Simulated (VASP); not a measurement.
VASP runs on RuSi (space group P2_13) share one base input (PBE GGA, plane waves, VASP's PBE PAW potentials (set 64)) and change the settings named in each case.

File POSCAR:
```
RuSi
1
    4.6121100000     0.0000000000     0.0000000000
    0.0000000000     4.6121100000     0.0000000000
    0.0000000000     0.0000000000     4.6121100000
Si Ru
4 4
Direct
  0.1620000000   0.3380000000   0.6620000000
  0.6620000000   0.1620000000   0.3380000000
  0.8380000000   0.8380000000   0.8380000000
  0.3380000000   0.6620000000   0.1620000000
  0.8720000000   0.6280000000   0.3720000000
  0.3720000000   0.8720000000   0.6280000000
  0.1280000000   0.1280000000   0.1280000000
  0.6280000000   0.3720000000   0.8720000000
```

**INCAR**
```
SYSTEM = RuSi
PREC = Accurate; ENCUT = 300; LREAL = .False.
LASPH = .True.
EDIFF = 1E-6; NELM = 100; ALGO = Normal
LMAXMIX = 4
ISMEAR = 0; SIGMA = 0.05
GGA = PE
ISIF = 2
LWAVE = .False.; LCHARG = .False.
```

File KPOINTS:
```
Automatic mesh
0
Gamma
4 4 4
0 0 0
```

POTCAR, in this order: Si Ru_pv (PBE.64 set). Program: vasp_std.

```tsv
change	E(σ→0) (eV/atom)	pressure (GPa)	largest force (eV/Å)
base run	-7.8847	22.97	0.733
EDIFF = 1E-8, LEPSILON = .TRUE., SIGMA = 0.01, KPOINTS 3×3×3 Γ-centred mesh	-7.8907	22.87	0.766
EDIFF = 1E-8, LEPSILON = .TRUE., SIGMA = 0.01, KPOINTS 2×2×2 Γ-centred mesh	-7.8575	23.72	0.643
EDIFF = 1E-8, LEPSILON = .TRUE., SIGMA = 0.01, KPOINTS 6×6×6 Γ-centred mesh	-7.8840	22.98	0.725
```
 Energies of different potentials or functionals have different zeros.  At 300 eV the pressure can carry a Pulay error.

Left out are runs that ran out of time, are held back, or changed the cell or the kind of run, fixed moments of cells without a moment, rows past the twelfth, gaps on odd meshes, pressures of charged cells and columns that move by less than the noise.

The structure is a typed RuSi crystal. The cell was not relaxed at this level, forces remain on its atoms, its lattice was scaled by up to 2.5 %.
